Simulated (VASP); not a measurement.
Output of a VASP run:

**OSZICAR**
```
       N       E                     dE             d eps       ncg     rms          rms(c)
DAV:   1    -0.605573544989E+03   -0.60557E+03   -0.74276E+03   265   0.177E+03
DAV:   2    -0.672014192691E+03   -0.66441E+02   -0.64893E+02   265   0.319E+02
DAV:   3    -0.679431446126E+03   -0.74173E+01   -0.73929E+01   330   0.817E+01
DAV:   4    -0.679603719762E+03   -0.17227E+00   -0.17224E+00   290   0.128E+01
DAV:   5    -0.100391440785E+02    0.66956E+03   -0.44313E+00   315   0.322E+01    0.367E+00
DAV:   6    -0.941865372694E+01    0.62049E+00   -0.85980E-01   310   0.892E+00    0.212E+00
DAV:   7    -0.933090544792E+01    0.87748E-01   -0.32952E-01   315   0.266E+00    0.125E+00
DAV:   8    -0.932274279329E+01    0.81627E-02   -0.54682E-02   300   0.197E+00    0.762E-01
DAV:   9    -0.931955334586E+01    0.31894E-02   -0.74170E-03   330   0.106E+00    0.463E-01
DAV:  10    -0.931806088805E+01    0.14925E-02   -0.85569E-04   340   0.428E-01    0.278E-01
DAV:  11    -0.931748255357E+01    0.57833E-03   -0.14893E-04   335   0.152E-01    0.165E-01
DAV:  12    -0.931726626503E+01    0.21629E-03   -0.37612E-05   325   0.554E-02    0.980E-02
DAV:  13    -0.931718601805E+01    0.80247E-04   -0.12544E-05   325   0.249E-02    0.587E-02
DAV:  14    -0.931715637324E+01    0.29645E-04   -0.53344E-06   315   0.153E-02    0.354E-02
DAV:  15    -0.931714563204E+01    0.10741E-04   -0.23478E-06   320   0.101E-02    0.216E-02
DAV:  16    -0.931714221364E+01    0.34184E-05   -0.10162E-06   241   0.668E-03    0.133E-02
DAV:  17    -0.931714099165E+01    0.12220E-05   -0.54099E-07   220   0.547E-03    0.819E-03
DAV:  18    -0.931714039021E+01    0.60143E-06   -0.22630E-07   190   0.339E-03
   1 F= -.93171404E+01 E0= -.93171868E+01  d E =0.139150E-03
```

OUTCAR:
```
------------------------ aborting loop because EDIFF is reached ----------------------------------------
  FORCE on cell =-STRESS in cart. coord.  units (eV):
  Direction    XX          YY          ZZ          XY          YZ          ZX
  --------------------------------------------------------------------------------------
  Total       -0.3285075     -0.3285075     -0.3285075     -0.0000000      0.0000000     -0.0000000
  in kB       -8.0969790     -8.0969790     -8.0969790     -0.0000000      0.0000000     -0.0000000
  external PRESSURE =      -8.0969790 kB  Pullay stress =       0.0000000 kB
  volume of cell :       65.00
      direct lattice vectors                 reciprocal lattice vectors
     0.000000000  3.191300000  3.191300000    -0.156675963  0.156675963  0.156675963
     3.191300000  0.000000000  3.191300000     0.156675963 -0.156675963  0.156675963
     3.191300000  3.191300000  0.000000000     0.156675963  0.156675963 -0.156675963
  FREE ENERGIE OF THE ION-ELECTRON SYSTEM (eV)
  ---------------------------------------------------
  free  energy   TOTEN  =        -9.3171403902 eV

  energy  without entropy=       -9.3172795403  energy(sigma->0) =       -9.31718677

  exchange ACFDT corr.  =         0.00000000  see jH, gK, PRB 81, 115126
```
(Selected blocks of OUTCAR.)

File POSCAR:
```
Mg2Ge
1
    0.0000000000     3.1913000000     3.1913000000
    3.1913000000     0.0000000000     3.1913000000
    3.1913000000     3.1913000000     0.0000000000
Mg Ge
2 1
Direct
  0.7500000000   0.7500000000   0.7500000000
  0.2500000000   0.2500000000   0.2500000000
  0.0000000000   0.0000000000   0.0000000000
```

Task: Reconstruct the remaining input files.

Result: This is not unique; one that fits is the input of the run itself, HSE06 screened hybrid, plane waves, VASP's PBE PAW potentials (set 64).

**INCAR**
```
AEXX = 0.25
ALGO = Normal
EDIFF = 1E-6
ENCUT = 300
GGA = PE
HFSCREEN = 0.2
ISIF = 2
ISMEAR = 1
ISYM = 3
LASPH = .True.
LCHARG = .False.
LHFCALC = .True.
LMAXMIX = 4
LREAL = .False.
LWAVE = .False.
NELM = 100
PREC = Accurate
PRECFOCK = Fast
SIGMA = 0.1
SYSTEM = Mg2Ge
```

KPOINTS:
```
Automatic mesh
0
Gamma
5 5 5
0 0 0
```

POTCAR, in this order: Mg Ge_d (PBE.64 set). Program: vasp_std.

At this cut-off the stress carries a Pulay error, which pulls relaxed volumes low.

The structure comes from a computed database's Mg2Ge entry; how it stands against other phases isn't given here. The cell was not relaxed at this level. The run is one of a series of settings (AEXX = 0.25, HFSCREEN = 0.2, ISYM = 3, LHFCALC = .TRUE., PRECFOCK = Fast, KPOINTS 5×5×5 Γ-centred mesh against the base run), some of them coarse on purpose.
